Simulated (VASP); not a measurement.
# RuW (Fm-3m) in VASP: notebook

RuW is run at these levels: PBE; tasks: single point.

All numbers are computed with VASP 6.6.1; they aren't measurements. Logs are shortened: lines on timing, memory, paths and dates and some standing lists are left out, and cuts for length are marked.

## (1) The cell of the first run

It takes space group Fm-3m (No. 225, cubic). The conventional cell has a = 5.131 Å, b = 5.131 Å, c = 5.131 Å, α = 90.00°, β = 90.00°, γ = 90.00°. Ru (site symmetry m-3m) has 6 W at 2.57 Å within 3.4 Å. W (site symmetry m-3m) has 6 Ru at 2.57 Å within 3.4 Å.

The cell was generated, and may not be a known phase.

## (2) Single point, PBE

File INCAR:

```
SYSTEM = RuW
PREC = Accurate
ENCUT = 500
EDIFF = 1E-6
ISMEAR = 0
SIGMA = 0.1
LREAL = .False.
LASPH = .True.
NELM = 120
ALGO = Normal
ISIF = 2
LWAVE = .False.
LCHARG = .False.
GGA = PE
NBANDS = 21
GGA_COMPAT = .False.
```

File KPOINTS:

```
regular mesh
0
Gamma
  18 18 18
  0 0 0
```

File POSCAR:

```
RuW
1.0
    0.0000000000      2.5653736331      2.5653736331
    2.5653736331      0.0000000000      2.5653736331
    2.5653736331      2.5653736331      0.0000000000
Ru W
1 1
Direct
    0.5000000000      0.5000000000      0.5000000000
    0.0000000000      0.0000000000      0.0000000000
```

Potentials or basis: VASP PAW PBE potentials, release 64 (Ru_pv, W_sv).

Started as:

```bash
> cat potpaw_PBE.64/Ru_pv/POTCAR potpaw_PBE.64/W_sv/POTCAR > POTCAR
> mpirun -np 1 vasp_std > vasp.out
```

OUTCAR:

```text
SYSTEM = RuW
   PREC = Accurate
   ENCUT = 500
   EDIFF = 1E-6
   ISMEAR = 0
   LREAL = .False.
   LASPH = .True.
   NELM = 120
   ISIF = 2
   GGA = PE

 ion  position               nearest neighbor table
   1  0.500  0.500  0.500-   2 2.57   2 2.57   2 2.57   2 2.57   2 2.57   2 2.57
   2  0.000  0.000  0.000-   1 2.57   1 2.57   1 2.57   1 2.57   1 2.57   1 2.57

  LATTYP: Found a face centered cubic cell.
 ALAT       =     5.1307472662

  Lattice vectors:

 A1 = (   0.0000000000,   2.5653736331,   2.5653736331)
 A2 = (   2.5653736331,   0.0000000000,   2.5653736331)
 A3 = (   2.5653736331,   2.5653736331,   0.0000000000)

Analysis of symmetry for initial positions (statically):
=====================================================================
 Subroutine PRICEL returns:
 Original cell was already a primitive cell.

 Routine SETGRP: Setting up the symmetry group for a
 face centered cubic supercell.

 Subroutine GETGRP returns: Found 48 space group operations
 (whereof 48 operations were pure point group operations)
 out of a pool of 48 trial point group operations.

The static configuration has the point symmetry O_h .

Analysis of symmetry for dynamics (positions and initial velocities):
=====================================================================
 Subroutine PRICEL returns:
 Original cell was already a primitive cell.

 Routine SETGRP: Setting up the symmetry group for a
 face centered cubic supercell.

 Subroutine GETGRP returns: Found 48 space group operations
 (whereof 48 operations were pure point group operations)
 out of a pool of 48 trial point group operations.

The dynamic configuration has the point symmetry O_h .

 Subroutine INISYM returns: Found 48 space group operations
 (whereof 48 operations are pure point group operations),
 and found     1 'primitive' translations

----------------------------------------------------------------------------------------

                                     Primitive cell

  volume of cell :      33.7662

  direct lattice vectors                    reciprocal lattice vectors
     0.000000000  2.565373633  2.565373633    -0.194903383  0.194903383  0.194903383
     2.565373633  0.000000000  2.565373633     0.194903383 -0.194903383  0.194903383
     2.565373633  2.565373633  0.000000000     0.194903383  0.194903383 -0.194903383

  length of vectors
     3.627986184  3.627986184  3.627986184     0.337582562  0.337582562  0.337582562

  position of ions in fractional coordinates (direct lattice)
     0.500000000  0.500000000  0.500000000
     0.000000000  0.000000000  0.000000000

  ion indices of the primitive-cell ions
   primitive index   ion index
                 1           1
                 2           2

----------------------------------------------------------------------------------------

 KPOINTS: regular mesh

Automatic generation of k-mesh.
 Grid dimensions read from file:
 generate k-points for:   18   18   18

 Generating k-lattice:

  Cartesian coordinates                     Fractional coordinates (reciprocal lattice)
    -0.010827966  0.010827966  0.010827966     0.055555556  0.000000000  0.000000000
     0.010827966 -0.010827966  0.010827966     0.000000000  0.055555556  0.000000000
     0.010827966  0.010827966 -0.010827966     0.000000000  0.000000000  0.055555556

  Length of vectors
     0.018754587  0.018754587  0.018754587

  Shift w.r.t. Gamma in fractional coordinates (k-lattice)
     0.000000000  0.000000000  0.000000000

 Subroutine IBZKPT returns following result:
 ===========================================

 Found    195 irreducible k-points:

 Following reciprocal coordinates:
            Coordinates               Weight
  0.000000  0.000000  0.000000      1.000000
  0.055556  0.000000  0.000000      8.000000
  0.111111  0.000000  0.000000      8.000000
  0.166667  0.000000  0.000000      8.000000
  0.222222  0.000000  0.000000      8.000000
  0.277778  0.000000  0.000000      8.000000
[... 16 lines left out ...]
 -0.277778  0.055556  0.000000     24.000000
 -0.222222  0.055556  0.000000     24.000000
 [... further k-points ...]
   k-points           NKPTS =    195   k-points in BZ     NKDIM =    195   number of bands    NBANDS=     21
   number of dos      NEDOS =    301   number of ions     NIONS =      2
   total plane-waves  NPLWV =  21952
   dimension x,y,z NGX =    28 NGY =   28 NGZ =   28
   dimension x,y,z NGXF=    56 NGYF=   56 NGZF=   56
   ions per type =               1   1
   NGX,Y,Z   is equivalent  to a cutoff of  12.83, 12.83, 12.83 a.u.
   NGXF,Y,Z  is equivalent  to a cutoff of  25.66, 25.66, 25.66 a.u.
 SYSTEM =  RuW
   PREC   = accura    normal or accurate (medium, high low for compatibility)
   ISTART =      0    job   : 0-new  1-cont  2-samecut
   ICHARG =      2    charge: 1-file 2-atom 10-const
   ISPIN  =      1    spin polarized calculation?
   LNONCOLLINEAR =      F non collinear calculations
   LSORBIT =      F    spin-orbit coupling
   LASPH  =      T    aspherical Exc in radial PAW
   ENCUT  =  500.0 eV  36.75 Ry    6.06 a.u.   6.61  6.61  6.61*2*pi/ulx,y,z
   NELM   =    120;   NELMIN=  2; NELMDL= -5     # of ELM steps
   EDIFF  = 0.1E-05   stopping-criterion for ELM
   LREAL  =      F    real-space projection
   EDIFFG = 0.1E-04   stopping-criterion for IOM
   NSW    =      0    number of steps for IOM
   IBRION =     -1    ionic relax: 0-MD 1-quasi-New 2-CG
   NFREE  =      0    steps in history (QN), initial steepest desc. (CG)
   ISIF   =      2    stress and relaxation
   ISYM   =      2    0-nonsym 1-usesym 2-fastsym
   POTIM  = 0.5000    time-step for ionic-motion
   TEBEG  =    0.0;   TEEND  =   0.0 temperature during run
   PSTRESS=    0.0 pullay stress
   NELECT =      28.0000    total number of electrons
   NUPDOWN=      -1.0000    fix difference up-down
   EMIN   =  10.00;   EMAX   =-10.00  energy-range for DOS
   EFERMI =   0.00;   METHOD = LEGACY
   ISMEAR =     0;   SIGMA  =   0.10  broadening in eV -4-tet -1-fermi 0-gaus
   EFERMI_NEDOS =   21; number of points for ismear=-14 and -15
   IALGO  =     38    algorithm
   IMIX   =      4    mixing-type and parameters
     AMIX     =   0.40;   BMIX     =  1.00
     AMIX_MAG =   1.60;   BMIX_MAG =  1.00
  volume/ion in A,a.u.               =      16.88       113.93
  Fermi-wavevector in a.u.,A,eV,Ry     =   1.538037  2.906469 32.185383  2.365559
  Thomas-Fermi vector in A             =   2.644462
   LORBIT       =      0    0 simple, 1 ext, 2 COOP (PROOUT), +10 PAW based schemes
   GGA     = PE    functional components
   LHFCALC =     F    Hartree Fock is set to
   AEXX    =    0.0000 exact exchange contribution
   IVDW    =     0    specifies the selected vdW correction
   LEPSILON=     F    determine dielectric tensor
   LRPA    =     F    only Hartree local field effects (RPA)
 non-spin polarized calculation
 Gauss-broadening in eV      SIGMA  =   0.10
  energy-cutoff  :      500.00
  volume of cell :       33.77
 maximum number of plane-waves:       881
   NGX = 13   NGY = 13   NGZ = 13

 number of electron      27.9999997 magnetization

 Free energy of the ion-electron system (eV)
  ---------------------------------------------------
  ext. energy  EPLUGINS =         0.00000000
  ---------------------------------------------------
  free energy    TOTEN  =       -20.24342975 eV

  energy without entropy =      -20.23569409  energy(sigma->0) =      -20.23956192

 E-fermi :  10.2845     XC(G=0): -12.9189

 val. band max:       10.2782737552   @ k =  -0.4444   0.2778   0.0556
 cond. band min:      10.3002604123   @ k =  -0.3333   0.4444   0.1667
 fundamental gap:      0.0219866570
 Fermi energy:        10.2845385963

 k-point     1 :       0.0000    0.0000    0.0000
  band No.  band energies     occupation
      1     -64.4354      2.00000
      2     -32.4848      2.00000
      3     -32.4848      2.00000
      4     -32.4848      2.00000
      5     -28.5274      2.00000
      6     -28.5274      2.00000
[... 13 lines left out ...]
     20      21.2936      0.00000
     21      22.0839      0.00000

 k-point     2 :       0.0556    0.0000    0.0000
  band No.  band energies     occupation
      1     -64.4353      2.00000
      2     -32.4848      2.00000
      3     -32.4840      2.00000
      4     -32.4840      2.00000
      5     -28.5318      2.00000
      6     -28.5299      2.00000
[... 13 lines left out ...]
     20      21.4006      0.00000
     21      21.7433      0.00000

 k-point     3 :       0.1111    0.0000    0.0000
  band No.  band energies     occupation
      1     -64.4352      2.00000
      2     -32.4847      2.00000
      3     -32.4816      2.00000
      4     -32.4816      2.00000
      5     -28.5444      2.00000
      6     -28.5368      2.00000
[... 13 lines left out ...]
     20      20.8193      0.00000
     21      21.2942      0.00000

 k-point     4 :       0.1667    0.0000    0.0000
  band No.  band energies     occupation
      1     -64.4350      2.00000
      2     -32.4845      2.00000
      3     -32.4780      2.00000
      4     -32.4780      2.00000
      5     -28.5636      2.00000
      6     -28.5476      2.00000
[... 13 lines left out ...]
     20      19.7327      0.00000
     21      21.2936      0.00000

 k-point     5 :       0.2222    0.0000    0.0000
  band No.  band energies     occupation
      1     -64.4347      2.00000
      2     -32.4844      2.00000
      3     -32.4736      2.00000
      4     -32.4736      2.00000
      5     -28.5870      2.00000
      6     -28.5607      2.00000
[... 13 lines left out ...]
     20      20.1814      0.00000
     21      21.2936      0.00000
[... 382 lines left out ...]
     20      21.2927      0.00000
     21      22.6981      0.00000

 k-point    22 :      -0.3333    0.0556    0.0000
  band No.  band energies     occupation
      1     -64.4341      2.00000
      2     -32.4882      2.00000
      3     -32.4683      2.00000
      4     -32.4585      2.00000
      5     -28.6435      2.00000
      6     -28.5984      2.00000
[... 13 lines left out ...]
     20      21.2926      0.00000
     21      22.1533      0.00000

 k-point    23 :      -0.2778    0.0556    0.0000
  band No.  band energies     occupation
      1     -64.4343      2.00000
      2     -32.4893      2.00000
      3     -32.4714      2.00000
      4     -32.4615      2.00000
      5     -28.6242      2.00000
      6     -28.5876      2.00000
[... 13 lines left out ...]
     20      21.2897      0.00000
     21      21.3833      0.00000

 k-point    24 :      -0.2222    0.0556    0.0000
  band No.  band energies     occupation
      1     -64.4346      2.00000
      2     -32.4901      2.00000
      3     -32.4745      2.00000
      4     -32.4658      2.00000
      5     -28.6020      2.00000
      6     -28.5744      2.00000
[... 13 lines left out ...]
     20      20.5379      0.00000
     21      21.2936      0.00000

 [... further k-points ...]

------------------------ aborting loop because EDIFF is reached ----------------------------------------

  FORCE on cell =-STRESS in cart. coord.  units (eV):
  Direction    XX          YY          ZZ          XY          YZ          ZX
  --------------------------------------------------------------------------------------
  -------------------------------------------------------------------------------------
  Total        0.1099728      0.1099728      0.1099728      0.0000000     -0.0000000      0.0000000
  in kB        5.2181176      5.2181176      5.2181176      0.0000000     -0.0000000      0.0000000
  external PRESSURE =       5.2181176 kB  Pullay stress =       0.0000000 kB

 VOLUME and BASIS-vectors are now :
 -----------------------------------------------------------------------------
  energy-cutoff  :      500.00
  volume of cell :       33.77
      direct lattice vectors                 reciprocal lattice vectors
     0.000000000  2.565373633  2.565373633    -0.194903383  0.194903383  0.194903383
     2.565373633  0.000000000  2.565373633     0.194903383 -0.194903383  0.194903383
     2.565373633  2.565373633  0.000000000     0.194903383  0.194903383 -0.194903383

 POSITION                                       TOTAL-FORCE (eV/Angst)
 -----------------------------------------------------------------------------------
      2.56537      2.56537      2.56537         0.000000      0.000000     -0.000000
      0.00000      0.00000      0.00000         0.000000      0.000000      0.000000
 -----------------------------------------------------------------------------------
    total drift:                                0.000000      0.000000      0.000000

  FREE ENERGIE OF THE ION-ELECTRON SYSTEM (eV)
  ---------------------------------------------------
  free  energy   TOTEN  =       -20.2434297484 eV

  energy  without entropy=      -20.2356940874  energy(sigma->0) =      -20.23956192
```

Run time: 2.5 min. Hardware: 1 thread of Intel Xeon (Emerald Rapids), shared host; peak memory 0.26 GiB.

What came out:

* Free energy: -20.2434 eV
* Pressure: 0.5 GPa
* Band gap on the k mesh: zero (bands 14 and 15 overlap by 4.19 eV)

Caveat: spin-orbit coupling is left out, which moves the levels of the heavy elements.

## (3) Single point, PBE

File INCAR:

```
SYSTEM = RuW
ALGO = Normal
EDIFF = 1E-6
ENCUT = 500
GGA = PE
GGA_COMPAT = .False.
ISIF = 2
ISMEAR = 0
LASPH = .True.
LCHARG = .False.
LREAL = .False.
LWAVE = .False.
NBANDS = 21
NELM = 120
PREC = Accurate
SIGMA = 0.1
```

File KPOINTS:

```
k-points
0
Gamma
  6 6 6
  0 0 0
```

File POSCAR:

```
RuW
1.0
    0.0000000000      2.5645197402      2.5645197402
    2.5645197402      0.0000000000      2.5645197402
    2.5645197402      2.5645197402      0.0000000000
Ru W
1 1
Direct
    0.5000000000      0.5000000000      0.5000000000
    0.0000000000      0.0000000000      0.0000000000
```

Potentials or basis: VASP PAW PBE potentials, release 64 (Ru_pv, W_sv).

Started as:

```bash
> cat potpaw_PBE.64/Ru_pv/POTCAR potpaw_PBE.64/W_sv/POTCAR > POTCAR
> mpirun -np 1 vasp_std > vasp.out
```

OUTCAR:

```text
SYSTEM = RuW
   EDIFF = 1E-6
   ENCUT = 500
   GGA = PE
   ISIF = 2
   ISMEAR = 0
   LASPH = .True.
   LREAL = .False.
   NELM = 120
   PREC = Accurate

 ion  position               nearest neighbor table
   1  0.500  0.500  0.500-   2 2.56   2 2.56   2 2.56   2 2.56   2 2.56   2 2.56
   2  0.000  0.000  0.000-   1 2.56   1 2.56   1 2.56   1 2.56   1 2.56   1 2.56

  LATTYP: Found a face centered cubic cell.
 ALAT       =     5.1290394804

  Lattice vectors:

 A1 = (   0.0000000000,   2.5645197402,   2.5645197402)
 A2 = (   2.5645197402,   0.0000000000,   2.5645197402)
 A3 = (   2.5645197402,   2.5645197402,   0.0000000000)

Analysis of symmetry for initial positions (statically):
=====================================================================
 Subroutine PRICEL returns:
 Original cell was already a primitive cell.

 Routine SETGRP: Setting up the symmetry group for a
 face centered cubic supercell.

 Subroutine GETGRP returns: Found 48 space group operations
 (whereof 48 operations were pure point group operations)
 out of a pool of 48 trial point group operations.

The static configuration has the point symmetry O_h .

Analysis of symmetry for dynamics (positions and initial velocities):
=====================================================================
 Subroutine PRICEL returns:
 Original cell was already a primitive cell.

 Routine SETGRP: Setting up the symmetry group for a
 face centered cubic supercell.

 Subroutine GETGRP returns: Found 48 space group operations
 (whereof 48 operations were pure point group operations)
 out of a pool of 48 trial point group operations.

The dynamic configuration has the point symmetry O_h .

 Subroutine INISYM returns: Found 48 space group operations
 (whereof 48 operations are pure point group operations),
 and found     1 'primitive' translations

----------------------------------------------------------------------------------------

[... 99 lines left out ...]
   EFERMI_NEDOS =   21; number of points for ismear=-14 and -15
   IALGO  =     38    algorithm
   IMIX   =      4    mixing-type and parameters
     AMIX     =   0.40;   BMIX     =  1.00
     AMIX_MAG =   1.60;   BMIX_MAG =  1.00
  volume/ion in A,a.u.               =      16.87       113.82
  Fermi-wavevector in a.u.,A,eV,Ry     =   1.538549  2.907437 32.206819  2.367134
  Thomas-Fermi vector in A             =   2.644902
   LORBIT       =      0    0 simple, 1 ext, 2 COOP (PROOUT), +10 PAW based schemes
   GGA     = PE    functional components
   LHFCALC =     F    Hartree Fock is set to
   AEXX    =    0.0000 exact exchange contribution
   IVDW    =     0    specifies the selected vdW correction
   LEPSILON=     F    determine dielectric tensor
   LRPA    =     F    only Hartree local field effects (RPA)
 non-spin polarized calculation
 Gauss-broadening in eV      SIGMA  =   0.10
  energy-cutoff  :      500.00
  volume of cell :       33.73
 maximum number of plane-waves:       881
 NGX is ok and might be reduce to    28
   NGX = 13   NGY = 13   NGZ = 13

 number of electron      27.9999997 magnetization

 Free energy of the ion-electron system (eV)
  ---------------------------------------------------
  ext. energy  EPLUGINS =         0.00000000
  ---------------------------------------------------
  free energy    TOTEN  =       -20.29773102 eV

  energy without entropy =      -20.29211510  energy(sigma->0) =      -20.29492306

 E-fermi :  10.2961     XC(G=0): -12.9221

 val. band max:       10.1086937772   @ k =   0.3333   0.1667   0.0000
 cond. band min:      10.3340748331   @ k =  -0.3333   0.3333   0.1667
 fundamental gap:      0.2253810560
 Fermi energy:        10.2961085495

 k-point     1 :       0.0000    0.0000    0.0000
  band No.  band energies     occupation
      1     -64.3939      2.00000
      2     -32.4687      2.00000
      3     -32.4687      2.00000
      4     -32.4687      2.00000
      5     -28.4888      2.00000
      6     -28.4888      2.00000
[... 373 lines left out ...]
     20      17.2111      0.00000
     21      18.6819      0.00000

------------------------ aborting loop because EDIFF is reached ----------------------------------------

  FORCE on cell =-STRESS in cart. coord.  units (eV):
  Direction    XX          YY          ZZ          XY          YZ          ZX
  --------------------------------------------------------------------------------------
  -------------------------------------------------------------------------------------
  Total        0.0645915      0.0645915      0.0645915      0.0000000      0.0000000      0.0000000
  in kB        3.0678774      3.0678774      3.0678774      0.0000000      0.0000000      0.0000000
  external PRESSURE =       3.0678774 kB  Pullay stress =       0.0000000 kB

 VOLUME and BASIS-vectors are now :
 -----------------------------------------------------------------------------
  energy-cutoff  :      500.00
  volume of cell :       33.73
      direct lattice vectors                 reciprocal lattice vectors
     0.000000000  2.564519740  2.564519740    -0.194968279  0.194968279  0.194968279
     2.564519740  0.000000000  2.564519740     0.194968279 -0.194968279  0.194968279
     2.564519740  2.564519740  0.000000000     0.194968279  0.194968279 -0.194968279

 POSITION                                       TOTAL-FORCE (eV/Angst)
 -----------------------------------------------------------------------------------
      2.56452      2.56452      2.56452         0.000000      0.000000      0.000000
      0.00000      0.00000      0.00000         0.000000      0.000000     -0.000000
 -----------------------------------------------------------------------------------
    total drift:                                0.000000      0.000000      0.000000

  FREE ENERGIE OF THE ION-ELECTRON SYSTEM (eV)
  ---------------------------------------------------
  free  energy   TOTEN  =       -20.2977310166 eV

  energy  without entropy=      -20.2921151005  energy(sigma->0) =      -20.29492306
```

stdout:

```text
POSCAR found type information on POSCAR RuW
 POSCAR found :  2 types and       2 ions
 scaLAPACK will be used
 LDA part: xc-table for (Slater+PW92), standard interpolation
 POSCAR, INCAR and KPOINTS ok, starting setup
 FFT: planning ... GRIDC
 FFT: planning ... GRID_SOFT
 FFT: planning ... GRID
 WAVECAR not read
 entering main loop
```

It took 12 s on 1 thread of Intel Xeon 8481C, shared host; peak memory 0.16 GiB.

What came out:

- Free energy: -20.2977 eV
- Pressure: 0.3 GPa
- Band gap on the k mesh: zero (bands 14 and 15 overlap by 4.20 eV)

Caveat: spin-orbit coupling is left out, which moves the levels of the heavy elements.

The gap in the log of VASP goes by the Fermi energy; the results here count the filled bands.